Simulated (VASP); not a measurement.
Calculation: SCAN meta-GGA, VASP's PBE PAW potentials (set 64) (plane waves; VASP).

VASP ran on this input.

**INCAR**
```
ALGO = Normal
EDIFF = 1E-6
EDIFFG = -0.02
ENCUT = 400
IBRION = 2
ISIF = 3
ISMEAR = 1
LASPH = .True.
LCHARG = .False.
LMAXMIX = 6
LMIXTAU = .True.
LREAL = .False.
LWAVE = .False.
METAGGA = SCAN
NELM = 100
NSW = 60
PREC = Accurate
SIGMA = 0.1
SYSTEM = TaS2
```

### POSCAR
```
TaS2
1
    3.3135683305     0.0000000000    -0.0000000000
   -1.6567841652     2.8696341634     0.0000000000
   -0.0000000000     0.0000000000    12.6441301166
Ta S
2 4
Direct
  0.0000000000   0.0000000000   0.2500000000
  0.0000000000   0.0000000000   0.7500000000
  0.3333330000   0.6666670000   0.1270967800
  0.6666670000   0.3333330000   0.6270967800
  0.3333330000   0.6666670000   0.3729032200
  0.6666670000   0.3333330000   0.8729032200
```

### KPOINTS
```
Automatic mesh
0
Gamma
10 10 3
0 0 0
```

POTCAR, in this order: Ta_pv S (PBE.64 set). Program: vasp_std.

Output of the run:

### OSZICAR
```
...
DAV:   1     0.177071287199E+03    0.17707E+03   -0.21321E+04  1624   0.133E+03
DAV:   2    -0.173782327772E+03   -0.35085E+03   -0.34340E+03  1879   0.342E+02
DAV:   3    -0.192774245851E+03   -0.18992E+02   -0.18692E+02  1847   0.756E+01
DAV:   4    -0.193207878681E+03   -0.43363E+00   -0.43182E+00  1872   0.119E+01
DAV:   5    -0.193218871913E+03   -0.10993E-01   -0.10982E-01  1921   0.182E+00    0.302E+01
DAV:   6    -0.184535082536E+03    0.86838E+01   -0.14480E+01  1795   0.262E+01    0.165E+01
DAV:   7    -0.179796281090E+03    0.47388E+01   -0.29595E+00  1756   0.964E+00    0.443E+00
DAV:   8    -0.180458207036E+03   -0.66193E+00   -0.11287E+00  1877   0.762E+00    0.255E+00
DAV:   9    -0.178697342111E+03    0.17609E+01   -0.45651E-01  1662   0.538E+00    0.109E+00
DAV:  10    -0.178149320292E+03    0.54802E+00   -0.27613E-01  1629   0.423E+00    0.509E-01
DAV:  11    -0.178255261123E+03   -0.10594E+00   -0.25122E-01  1641   0.446E+00    0.179E-01
DAV:  12    -0.178468415996E+03   -0.21315E+00   -0.24778E-01  1628   0.410E+00    0.284E-01
DAV:  13    -0.178470579208E+03   -0.21632E-02   -0.65447E-03  2013   0.467E-01    0.324E-01
DAV:  14    -0.178469233599E+03    0.13456E-02   -0.36072E-04  1731   0.145E-01    0.313E-01
DAV:  15    -0.178469225943E+03    0.76564E-05   -0.13261E-05  1965   0.210E-02    0.314E-01
DAV:  16    -0.178473801363E+03   -0.45754E-02   -0.37244E-03  1668   0.491E-01    0.371E-01
DAV:  17    -0.178470961156E+03    0.28402E-02   -0.58663E-03  1730   0.554E-01    0.286E-01
DAV:  18    -0.178463871919E+03    0.70892E-02   -0.13032E-02  2054   0.716E-01    0.589E-01
DAV:  19    -0.178468329515E+03   -0.44576E-02   -0.17785E-02  2071   0.865E-01    0.112E+00
DAV:  20    -0.178468127530E+03    0.20199E-03   -0.32881E-02  1966   0.133E+00    0.533E-01
DAV:  21    -0.178468222971E+03   -0.95442E-04   -0.84499E-03  2045   0.530E-01    0.304E-01
DAV:  22    -0.178468049849E+03    0.17312E-03   -0.62977E-04  1686   0.211E-01    0.274E-01
DAV:  23    -0.178468053431E+03   -0.35822E-05   -0.10836E-04  1850   0.729E-02    0.244E-01
DAV:  24    -0.178468434148E+03   -0.38072E-03   -0.88024E-04  1665   0.265E-01    0.125E-01
DAV:  25    -0.178468980153E+03   -0.54600E-03   -0.19905E-03  1638   0.416E-01    0.192E-01
DAV:  26    -0.178468618459E+03    0.36169E-03   -0.17765E-03  1626   0.386E-01    0.180E-01
DAV:  27    -0.178468421958E+03    0.19650E-03   -0.38169E-04  1850   0.107E-01    0.119E-01
DAV:  28    -0.178468347391E+03    0.74567E-04   -0.10247E-04  2059   0.655E-02    0.883E-02
DAV:  29    -0.178468354812E+03   -0.74209E-05   -0.14810E-04  1927   0.975E-02    0.466E-02
DAV:  30    -0.178468340605E+03    0.14207E-04   -0.58614E-05  1913   0.436E-02    0.334E-02
DAV:  31    -0.178468321684E+03    0.18921E-04   -0.30872E-05  1946   0.379E-02    0.130E-02
DAV:  32    -0.178468305225E+03    0.16460E-04   -0.96142E-06  1582   0.262E-02    0.141E-02
DAV:  33    -0.178468306211E+03   -0.98625E-06   -0.15541E-06  1320   0.873E-03
   1 F= -.17846831E+03 E0= -.17846673E+03  d E =-.178468E+03
       N       E                     dE             d eps       ncg     rms          rms(c)
DAV:   1    -0.178475829472E+03   -0.75242E-02   -0.35285E-01  1512   0.389E+00    0.502E-01
DAV:   2    -0.178469198683E+03    0.66308E-02   -0.28469E-02  1835   0.103E+00    0.313E-01
DAV:   3    -0.178469155287E+03    0.43397E-04   -0.32308E-03  1829   0.331E-01    0.128E-01
DAV:   4    -0.178468929990E+03    0.22530E-03   -0.70174E-04  1803   0.197E-01    0.754E-02
DAV:   5    -0.178469065251E+03   -0.13526E-03   -0.35753E-04  1694   0.167E-01    0.361E-02
DAV:   6    -0.178469061564E+03    0.36866E-05   -0.51815E-04  1614   0.231E-01    0.149E-02
DAV:   7    -0.178469139635E+03   -0.78071E-04   -0.47434E-04  1602   0.218E-01    0.817E-03
DAV:   8    -0.178469101382E+03    0.38253E-04   -0.41221E-04  1602   0.191E-01    0.605E-03
DAV:   9    -0.178469072581E+03    0.28802E-04   -0.55769E-05  1662   0.641E-02    0.274E-03
DAV:  10    -0.178469076031E+03   -0.34507E-05   -0.13268E-06  1234   0.111E-02    0.111E-03
DAV:  11    -0.178469074647E+03    0.13844E-05   -0.39874E-07   987   0.615E-03    0.607E-04
DAV:  12    -0.178469075673E+03   -0.10267E-05   -0.90940E-08   975   0.246E-03    0.237E-04
DAV:  13    -0.178469075162E+03    0.51137E-06   -0.74242E-08   960   0.237E-03
   2 F= -.17846908E+03 E0= -.17846744E+03  d E =-.768951E-03
       N       E                     dE             d eps       ncg     rms          rms(c)
DAV:   1    -0.178470824745E+03   -0.17491E-02   -0.56712E-02  1533   0.156E+00    0.201E-01
DAV:   2    -0.178469743746E+03    0.10810E-02   -0.47920E-03  1839   0.416E-01    0.126E-01
DAV:   3    -0.178469739747E+03    0.39982E-05   -0.51205E-04  1825   0.131E-01    0.522E-02
DAV:   4    -0.178469732794E+03    0.69531E-05   -0.13223E-04  1796   0.873E-02    0.295E-02
DAV:   5    -0.178469732312E+03    0.48246E-06   -0.68265E-05  1685   0.754E-02    0.148E-02
DAV:   6    -0.178469765487E+03   -0.33176E-04   -0.17905E-04  1587   0.133E-01    0.613E-03
DAV:   7    -0.178469742795E+03    0.22692E-04   -0.19447E-04  1590   0.134E-01    0.370E-03
DAV:   8    -0.178469730695E+03    0.12100E-04   -0.57824E-05  1599   0.693E-02    0.155E-03
DAV:   9    -0.178469732759E+03   -0.20632E-05   -0.55546E-06  1435   0.190E-02    0.114E-03
DAV:  10    -0.178469730806E+03    0.19526E-05   -0.26967E-07   978   0.533E-03    0.327E-04
DAV:  11    -0.178469731541E+03   -0.73536E-06   -0.24849E-07   918   0.409E-03
   3 F= -.17846973E+03 E0= -.17846811E+03  d E =-.142533E-02
       N       E                     dE             d eps       ncg     rms          rms(c)
DAV:   1    -0.178472401708E+03   -0.26709E-02   -0.13155E-01  1512   0.269E+00    0.553E-01
DAV:   2    -0.178470162558E+03    0.22391E-02   -0.57940E-03  1676   0.550E-01    0.210E-01
DAV:   3    -0.178469715369E+03    0.44719E-03   -0.19461E-03  1613   0.352E-01    0.685E-02
DAV:   4    -0.178469689432E+03    0.25936E-04   -0.92925E-04  1616   0.298E-01    0.338E-02
DAV:   5    -0.178470598385E+03   -0.90895E-03   -0.37134E-03  1542   0.605E-01    0.369E-02
DAV:   6    -0.178469837613E+03    0.76077E-03   -0.20468E-03  1545   0.420E-01    0.231E-02
DAV:   7    -0.178469878340E+03   -0.40727E-04   -0.27463E-04  1581   0.139E-01    0.808E-03
DAV:   8    -0.178469845102E+03    0.33238E-04   -0.35070E-04  1563   0.163E-01    0.524E-03
DAV:   9    -0.178469822807E+03    0.22295E-04   -0.24110E-05  1658   0.425E-02    0.307E-03
DAV:  10    -0.178469827987E+03   -0.51800E-05   -0.14257E-06  1261   0.102E-02    0.836E-04
DAV:  11    -0.178469821057E+03    0.69300E-05   -0.19708E-06  1256   0.129E-02    0.541E-04
DAV:  12    -0.178469820925E+03    0.13154E-06   -0.44592E-07   927   0.600E-03
   4 F= -.17846982E+03 E0= -.17846821E+03  d E =-.893837E-04
       N       E                     dE             d eps       ncg     rms          rms(c)
DAV:   1    -0.178470550892E+03   -0.72984E-03   -0.26020E-02  1521   0.119E+00    0.247E-01
DAV:   2    -0.178470128686E+03    0.42221E-03   -0.11639E-03  1668   0.248E-01    0.933E-02
DAV:   3    -0.178469924003E+03    0.20468E-03   -0.39315E-04  1614   0.162E-01    0.309E-02
DAV:   4    -0.178470077448E+03   -0.15344E-03   -0.31751E-04  1562   0.174E-01    0.154E-02
DAV:   5    -0.178470016434E+03    0.61014E-04   -0.69595E-04  1548   0.268E-01    0.156E-02
DAV:   6    -0.178470004818E+03    0.11616E-04   -0.14876E-04  1557   0.121E-01    0.935E-03
DAV:   7    -0.178470039071E+03   -0.34253E-04   -0.28964E-05  1689   0.401E-02    0.302E-03
DAV:   8    -0.178470016605E+03    0.22466E-04   -0.27656E-05  1595   0.420E-02    0.245E-03
DAV:   9    -0.178470024125E+03   -0.75204E-05   -0.83502E-07  1146   0.822E-03    0.931E-04
DAV:  10    -0.178470021918E+03    0.22076E-05   -0.64523E-07   934   0.754E-03    0.275E-04
DAV:  11    -0.178470024669E+03   -0.27508E-05   -0.27485E-07   885   0.455E-03    0.182E-04
DAV:  12    -0.178470023918E+03    0.75069E-06   -0.10319E-07   876   0.267E-03
   5 F= -.17847002E+03 E0= -.17846841E+03  d E =-.292376E-03
```

### OUTCAR
```
------------------------ aborting loop because EDIFF is reached ----------------------------------------
  FORCE on cell =-STRESS in cart. coord.  units (eV):
  Direction    XX          YY          ZZ          XY          YZ          ZX
  --------------------------------------------------------------------------------------
  Total       -0.0270590     -0.0270590     -0.0513648     -0.0000000     -0.0000000      0.0000000
  in kB       -0.3603467     -0.3603466     -0.6840305     -0.0000000     -0.0000000      0.0000000
  external PRESSURE =      -0.4682413 kB  Pullay stress =       0.0000000 kB
  volume of cell :      120.31
      direct lattice vectors                 reciprocal lattice vectors
     3.320242146  0.000000000 -0.000000000     0.301182852  0.173888012  0.000000000
    -1.660121073  2.875413856 -0.000000000    -0.000000000  0.347776025  0.000000000
    -0.000000000 -0.000000000 12.601752142     0.000000000  0.000000000  0.079354044
 POSITION                                       TOTAL-FORCE (eV/Angst)
 -----------------------------------------------------------------------------------
     -0.00000     -0.00000      3.15044         0.000000     -0.000000      0.000000
     -0.00000     -0.00000      9.45131         0.000000     -0.000000     -0.000000
     -0.00000      1.91694      1.60356        -0.000000      0.000000     -0.012438
      1.66012      0.95847      7.90443         0.000000     -0.000000     -0.012438
     -0.00000      1.91694      4.69732         0.000000      0.000000      0.012438
      1.66012      0.95847     10.99820        -0.000000     -0.000000      0.012438
 -----------------------------------------------------------------------------------
    total drift:                                0.000000     -0.000000      0.000000
  FREE ENERGIE OF THE ION-ELECTRON SYSTEM (eV)
  ---------------------------------------------------
  free  energy   TOTEN  =      -178.4700239179 eV

  energy  without entropy=     -178.4651843564  energy(sigma->0) =     -178.46841073

 reached required accuracy - stopping structural energy minimisation
```
(Selected blocks of OUTCAR.)

File CONTCAR:
```
TaS2
   1.00000000000000
     3.3202421461963465    0.0000000000001164   -0.0000000000000000
    -1.6601210730479719    2.8754138561962694   -0.0000000000000000
    -0.0000000000000000   -0.0000000000000000   12.6017521421079799
  Ta              S
     2     4
Direct
     0.0000000000000000    0.0000000000000000    0.2500000000000000
     0.0000000000000000    0.0000000000000000    0.7500000000000000
     0.3333330000000032    0.6666669999999968    0.1272486607930473
     0.6666669999999968    0.3333330000000032    0.6272486607930473
     0.3333330000000032    0.6666669999999968    0.3727513392069527
     0.6666669999999968    0.3333330000000032    0.8727513392069527
```

The structure comes from a measured TaS2 entry (P6_3/mmc) of the Crystallography Open Database, whose conditions weren't checked. This run relaxes it. Symmetry was kept, so distortions that lower it aren't found. The start is the result of an earlier pass.
